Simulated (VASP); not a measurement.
# BeFeSb (P1) in VASP: density of states with PBE

Aim: the density of states of BeFeSb with PBE.

Program: VASP 6.6.1. These are calculated values, not measurements. Logs are shortened: lines on timing, memory, paths and dates and some standing lists are left out, and cuts for length are marked.

### Step 1. The structure

The typed cell holds 6 atoms: a = 3.777 Å, b = 3.863 Å, c = 8.721 Å, α = 87.46°, β = 91.80°, γ = 120.68°.

The cell was built by a generator and needn't be a form met in nature.

### Step 2. Density of states, PBE

POSCAR

```
BeFeSb
1.0
    3.7767290000     -0.0466520000     -0.0595910000
   -1.9287660000      3.3459950000      0.0856710000
   -0.1340230000      0.1451050000      8.7188370000
Sb Be Fe
2 2 2
Direct
    0.3636050000      0.6996350000      0.2291550000
    0.7106810000      0.3365350000      0.7629440000
    0.3804160000      0.7348160000      0.7396840000
    0.6158990000      0.3031550000      0.2420740000
    0.9666860000      0.9645620000      0.9973470000
    0.0380380000      0.0661530000      0.4786560000
```

INCAR.step1

```
SYSTEM = BeFeSb
PREC = Accurate
ENCUT = 520
EDIFF = 1E-6
ISMEAR = -1
SIGMA = 0.1
LREAL = .False.
LASPH = .True.
NELM = 100
ALGO = Normal
ISIF = 2
LWAVE = .False.
LCHARG = .True.
LMAXMIX = 4
GGA = PE
NBANDS = 24
```

KPOINTS.step1

```
Automatic mesh
0
Gamma
  6 5 2
  0 0 0.5
```

INCAR.step2

```
SYSTEM = BeFeSb
PREC = Accurate
ENCUT = 520
EDIFF = 1E-6
ISMEAR = -5
SIGMA = 0.1
LREAL = .False.
LASPH = .True.
NELM = 100
ALGO = Normal
ISIF = 2
LWAVE = .False.
LCHARG = .False.
LMAXMIX = 4
GGA = PE
LORBIT = 11
NEDOS = 2001
ICHARG = 11
```

KPOINTS.step2

```
Automatic mesh
0
Gamma
  9 8 3
  0 0 0
```

Potentials or basis: VASP PAW PBE potentials, release 64 (Sb, Be, Fe).

Command:

```console
> cat potpaw_PBE.64/Sb/POTCAR potpaw_PBE.64/Be/POTCAR potpaw_PBE.64/Fe/POTCAR > POTCAR
> cp INCAR.step1 INCAR
> cp KPOINTS.step1 KPOINTS
> mpirun -np 1 vasp_std > vasp.out
> cp INCAR.step2 INCAR
> cp KPOINTS.step2 KPOINTS
> mpirun -np 1 vasp_std > vasp.out
```

OUTCAR:

```text
SYSTEM = BeFeSb
   PREC = Accurate
   ENCUT = 520
   EDIFF = 1E-6
   ISMEAR = -5
   LREAL = .False.
   LASPH = .True.
   NELM = 100
   ISIF = 2
   GGA = PE
   LORBIT = 11
   ICHARG = 11

 ion  position               nearest neighbor table
   1  0.364  0.700  0.229-   4 2.03   4 2.18   4 2.43   5 2.84   5 2.93   6 2.98   6 3.08   5 3.22
                             6 3.24
   2  0.711  0.337  0.763-   3 2.02   3 2.20   3 2.42   5 2.87   5 2.99   5 3.18   6 3.24   6 3.29
                             6 3.41
   3  0.380  0.735  0.740-   2 2.02   2 2.20   2 2.42
   4  0.616  0.303  0.242-   1 2.03   1 2.18   1 2.43
   5  0.967  0.965  0.997-   1 2.84   2 2.87   1 2.93   2 2.99   2 3.18   1 3.22
   6  0.038  0.066  0.479-   1 2.98   1 3.08   1 3.24   2 3.24   2 3.29   2 3.41

  LATTYP: Found a triclinic cell.
 ALAT       =     3.8630506524
 B/A-ratio  =     0.9789432872
 C/A-ratio  =     2.2575614573
 COS(alpha) =     0.0139011891
 COS(beta)  =     0.0442556615
 COS(gamma) =     0.5118466913

  Lattice vectors:

 A1 = (   1.9287660000,  -3.3459950000,  -0.0856710000)
 A2 = (  -1.8479630000,  -3.2993430000,  -0.0260800000)
 A3 = (   0.1340230000,  -0.1451050000,  -8.7188370000)

Analysis of symmetry for initial positions (statically):
=====================================================================
 Subroutine PRICEL returns:
 Original cell was already a primitive cell.

 Routine SETGRP: Setting up the symmetry group for a
 triclinic supercell.

 Subroutine GETGRP returns: Found  1 space group operations
 (whereof  1 operations were pure point group operations)
 out of a pool of  2 trial point group operations.

The static configuration has the point symmetry C_1 .

Analysis of symmetry for dynamics (positions and initial velocities):
=====================================================================
 Subroutine PRICEL returns:
 Original cell was already a primitive cell.

 Routine SETGRP: Setting up the symmetry group for a
 triclinic supercell.

 Subroutine GETGRP returns: Found  1 space group operations
 (whereof  1 operations were pure point group operations)
 out of a pool of  2 trial point group operations.

The dynamic configuration has the point symmetry C_1 .

 Subroutine INISYM returns: Found  1 space group operations
 (whereof  1 operations are pure point group operations),
 and found     1 'primitive' translations

----------------------------------------------------------------------------------------

                                     Primitive cell

  volume of cell :     109.3382

  direct lattice vectors                    reciprocal lattice vectors
     3.776729000 -0.046652000 -0.059591000     0.266702274  0.153698436  0.001541700
    -1.928766000  3.345995000  0.085671000     0.003641034  0.301090468 -0.004954990
    -0.134023000  0.145105000  8.718837000     0.001787065 -0.001908016  0.114753421

  length of vectors
     3.777487185  3.863050652  8.721074261     0.307824120  0.301153249  0.114783194

  position of ions in fractional coordinates (direct lattice)
     0.363605000  0.699635000  0.229155000
     0.710681000  0.336535000  0.762944000
     0.380416000  0.734816000  0.739684000
     0.615899000  0.303155000  0.242074000
     0.966686000  0.964562000  0.997347000
     0.038038000  0.066153000  0.478656000

  ion indices of the primitive-cell ions
   primitive index   ion index
                 1           1
                 2           2
                 3           3
                 4           4
                 5           5
                 6           6

----------------------------------------------------------------------------------------

 KPOINTS: Automatic mesh

Automatic generation of k-mesh.
 Grid dimensions read from file:
 generate k-points for:    9    8    3

 Generating k-lattice:

  Cartesian coordinates                     Fractional coordinates (reciprocal lattice)
     0.029633586  0.017077604  0.000171300     0.111111111 -0.000000000 -0.000000000
     0.000455129  0.037636309 -0.000619374     0.000000000  0.125000000  0.000000000
     0.000595688 -0.000636005  0.038251140    -0.000000000  0.000000000  0.333333333

  Length of vectors
     0.034202680  0.037644156  0.038261065

  Shift w.r.t. Gamma in fractional coordinates (k-lattice)
     0.000000000  0.000000000  0.000000000

 TETIRR: Found    646 inequivalent tetrahedra from     1296

 Subroutine IBZKPT returns following result:
 ===========================================

 Found    109 irreducible k-points:

 Following reciprocal coordinates:
            Coordinates               Weight
  0.000000  0.000000  0.000000      1.000000
  0.111111  0.000000  0.000000      2.000000
  0.222222  0.000000 -0.000000      2.000000
  0.333333  0.000000 -0.000000      2.000000
  0.444444  0.000000 -0.000000      2.000000
  0.000000  0.125000  0.000000      2.000000
[... 16 lines left out ...]
 -0.111111  0.250000  0.000000      2.000000
  0.000000  0.375000 -0.000000      2.000000
 [... further k-points ...]
   k-points           NKPTS =    109   k-points in BZ     NKDIM =    109   number of bands    NBANDS=     19
   number of dos      NEDOS =   2001   number of ions     NIONS =      6
   total plane-waves  NPLWV =  58800
   dimension x,y,z NGX =    28 NGY =   30 NGZ =   70
   dimension x,y,z NGXF=    56 NGYF=   60 NGZF=  140
   ions per type =               2   2   2
   NGX,Y,Z   is equivalent  to a cutoff of  12.32, 12.91, 13.34 a.u.
   NGXF,Y,Z  is equivalent  to a cutoff of  24.65, 25.82, 26.69 a.u.
 SYSTEM =  BeFeSb
   PREC   = accura    normal or accurate (medium, high low for compatibility)
   ISTART =      0    job   : 0-new  1-cont  2-samecut
   ICHARG =     11    charge: 1-file 2-atom 10-const
   ISPIN  =      1    spin polarized calculation?
   LNONCOLLINEAR =      F non collinear calculations
   LSORBIT =      F    spin-orbit coupling
   LASPH  =      T    aspherical Exc in radial PAW
   ENCUT  =  520.0 eV  38.22 Ry    6.18 a.u.   7.02  7.18 16.22*2*pi/ulx,y,z
   NELM   =    100;   NELMIN=  2; NELMDL=  0     # of ELM steps
   EDIFF  = 0.1E-05   stopping-criterion for ELM
   LREAL  =      F    real-space projection
   EDIFFG = 0.1E-04   stopping-criterion for IOM
   NSW    =      0    number of steps for IOM
   IBRION =     -1    ionic relax: 0-MD 1-quasi-New 2-CG
   NFREE  =      0    steps in history (QN), initial steepest desc. (CG)
   ISIF   =      2    stress and relaxation
   ISYM   =      2    0-nonsym 1-usesym 2-fastsym
   POTIM  = 0.5000    time-step for ionic-motion
   TEBEG  =    0.0;   TEEND  =   0.0 temperature during run
   PSTRESS=    0.0 pullay stress
   NELECT =      30.0000    total number of electrons
   NUPDOWN=      -1.0000    fix difference up-down
   EMIN   =  10.00;   EMAX   =-10.00  energy-range for DOS
   EFERMI =   0.00;   METHOD = LEGACY
   ISMEAR =    -5;   SIGMA  =   0.10  broadening in eV -4-tet -1-fermi 0-gaus
   EFERMI_NEDOS =   21; number of points for ismear=-14 and -15
   IALGO  =     38    algorithm
   IMIX   =      4    mixing-type and parameters
     AMIX     =   0.40;   BMIX     =  1.00
     AMIX_MAG =   1.60;   BMIX_MAG =  1.00
  volume/ion in A,a.u.               =      18.22       122.98
  Fermi-wavevector in a.u.,A,eV,Ry     =   1.063795  2.010281 15.397164  1.131660
  Thomas-Fermi vector in A             =   2.199292
   LORBIT       =     11    0 simple, 1 ext, 2 COOP (PROOUT), +10 PAW based schemes
   GGA     = PE    functional components
   LHFCALC =     F    Hartree Fock is set to
   AEXX    =    0.0000 exact exchange contribution
   IVDW    =     0    specifies the selected vdW correction
   LEPSILON=     F    determine dielectric tensor
   LRPA    =     F    only Hartree local field effects (RPA)
 non-spin polarized calculation
 Fermi weights with tetrahedron method with Bloechl corrections
  energy-cutoff  :      520.00
  volume of cell :      109.34
 maximum number of plane-waves:      2965

 number of electron      30.0000005 magnetization

 Free energy of the ion-electron system (eV)
  ---------------------------------------------------
  ext. energy  EPLUGINS =         0.00000000
  ---------------------------------------------------
  free energy    TOTEN  =       -23.72311976 eV

  energy without entropy =      -23.72311976  energy(sigma->0) =      -23.72311976

 E-fermi :   5.7663     XC(G=0): -10.1731

 val. band max:        5.7789772810   @ k =  -0.4444   0.1250   0.0000
 cond. band min:       5.7479068867   @ k =   0.0000   0.3750  -0.0000
 fundamental gap:     -0.0310703942
 Fermi energy:         5.7663405072

 k-point     1 :       0.0000    0.0000    0.0000
  band No.  band energies     occupation
      1      -5.9986      2.00000
      2      -5.4279      2.00000
      3      -0.1391      2.00000
      4       2.8249      2.00000
      5       3.8102      2.00000
      6       4.3595      2.00000
[... 11 lines left out ...]
     18       6.8029      0.00000
     19       7.2568      0.00000

 k-point     2 :       0.1111    0.0000    0.0000
  band No.  band energies     occupation
      1      -5.8537      2.00000
      2      -5.2982      2.00000
      3       0.0408      2.00000
      4       2.8970      2.00000
      5       3.5913      2.00000
      6       3.8902      2.00000
[... 476 lines left out ...]
 k-point    24 :       0.0000    0.3750   -0.0000
  band No.  band energies     occupation
      1      -4.6787      2.00000
      2      -4.2866      2.00000
      3       0.0063      2.00000
      4       0.3888      2.00000
      5       1.7713      2.00000
      6       3.2795      2.00000
[... 11 lines left out ...]
     18       6.4675      0.00000
     19       6.9418      0.00000

 [... further k-points ...]

------------------------ aborting loop because EDIFF is reached ----------------------------------------

  FORCE on cell =-STRESS in cart. coord.  units (eV):
  Direction    XX          YY          ZZ          XY          YZ          ZX
  --------------------------------------------------------------------------------------
  -------------------------------------------------------------------------------------
  Total        1.1565654     16.4125019    -12.5310231     -0.4651207      1.7261289     -0.8409975
  in kB       16.9476217    240.4990388   -183.6221568     -6.8156015     25.2936654    -12.3234772
  external PRESSURE =      24.6081679 kB  Pullay stress =       0.0000000 kB

 VOLUME and BASIS-vectors are now :
 -----------------------------------------------------------------------------
  energy-cutoff  :      520.00
  volume of cell :      109.34
      direct lattice vectors                 reciprocal lattice vectors
     3.776729000 -0.046652000 -0.059591000     0.266702274  0.153698436  0.001541700
    -1.928766000  3.345995000  0.085671000     0.003641034  0.301090468 -0.004954990
    -0.134023000  0.145105000  8.718837000     0.001787065 -0.001908016  0.114753421

 POSITION                                       TOTAL-FORCE (eV/Angst)
 -----------------------------------------------------------------------------------
     -0.00691      2.35726      2.03624        -0.895271     -3.019427     -0.154716
      1.93270      1.20360      6.63847        -0.909329      3.381258      0.597823
     -0.07969      2.54828      6.48947         0.941930     -3.221213     -0.626205
      1.70893      1.02075      2.09987         0.875775      2.926113      0.423476
      1.65683      3.32704      8.72074         0.041593     -0.341429      0.267373
     -0.04809      0.28903      4.17672        -0.054699      0.274698     -0.507752
 -----------------------------------------------------------------------------------
    total drift:                                0.002169      0.007833      0.010297

  FREE ENERGIE OF THE ION-ELECTRON SYSTEM (eV)
  ---------------------------------------------------
  free  energy   TOTEN  =       -23.7231197576 eV

  energy  without entropy=      -23.7231197576  energy(sigma->0) =      -23.72311976

 total charge

# of ion       s       p       d       tot
------------------------------------------
    1        1.110   1.427   0.064   2.601
    2        1.124   1.434   0.055   2.613
    3        0.448   0.741   0.000   1.190
    4        0.440   0.746   0.000   1.186
    5        0.235   0.183   6.394   6.812
    6        0.216   0.141   6.350   6.707
--------------------------------------------------
tot          3.573   4.673  12.863  21.109
```

Run time: 4.8 min. Hardware: 1 thread of Intel Xeon Platinum 8259CL at 2.50GHz (Skylake/Cascade Lake), shared host; peak memory 0.4 GiB.

Results:

```yaml
Valence_electrons_inside_the_program's_atomic_spheres: Sb 2.60, 2.61; Be 1.19; Fe 6.81, 6.71
```

Levels at points of the mesh, in eV from the Fermi level:
```csv
k point,band 12,band 13,band 14,band 15,band 16,band 17,band 18,band 19
"(0.00, 0.00, 0.00)",-0.46,-0.42,-0.40,-0.21,0.20,0.95,1.04,1.49
"(0.00, 0.50, 0.00)",-0.37,-0.10,-0.09,-0.01,0.10,0.40,0.66,1.35
```

States per cell in windows of 0.5 eV (zero at the Fermi level; states under -8 eV left out):
```
from (eV)  total  Fe6_d  Fe5_d  Sb2_p  Sb1_p  Be4_p  Be3_p
     -8.0   0.00   0.00   0.00   0.00   0.00   0.00   0.00
     -7.5   0.00   0.00   0.00   0.00   0.00   0.00   0.00
     -7.0   0.00   0.00   0.00   0.00   0.00   0.00   0.00
     -6.5   0.25   0.00   0.00   0.01   0.05   0.01   0.00
     -6.0   1.02   0.01   0.01   0.09   0.14   0.04   0.02
     -5.5   1.22   0.01   0.02   0.14   0.11   0.04   0.04
     -5.0   1.00   0.01   0.02   0.09   0.12   0.05   0.03
     -4.5   0.81   0.01   0.02   0.08   0.10   0.05   0.03
     -4.0   1.46   0.03   0.05   0.15   0.18   0.08   0.06
     -3.5   1.53   0.05   0.09   0.16   0.19   0.09   0.08
     -3.0   2.14   0.13   0.19   0.26   0.24   0.10   0.12
     -2.5   1.65   0.14   0.21   0.24   0.15   0.06   0.09
     -2.0   0.56   0.06   0.11   0.07   0.04   0.02   0.04
     -1.5   2.14   0.57   0.70   0.04   0.03   0.06   0.05
     -1.0   2.97   1.12   1.16   0.02   0.02   0.03   0.03
     -0.5   9.25   4.28   3.76   0.06   0.04   0.04   0.05
      0.0   4.57   1.87   1.71   0.10   0.10   0.06   0.06
      0.5   1.39   0.37   0.41   0.06   0.06   0.03   0.03
      1.0   0.70   0.11   0.12   0.02   0.02   0.02   0.02
      1.5   0.72   0.08   0.09   0.03   0.02   0.02   0.02
      2.0   0.49   0.03   0.04   0.02   0.02   0.02   0.01
      2.5   0.04   0.00   0.00   0.00   0.00   0.00   0.00
```

Caveat: the k mesh is coarse (spacing up to 0.38 Å⁻¹), so the values aren't converged; tetrahedron occupations give inexact forces and stress in metals.
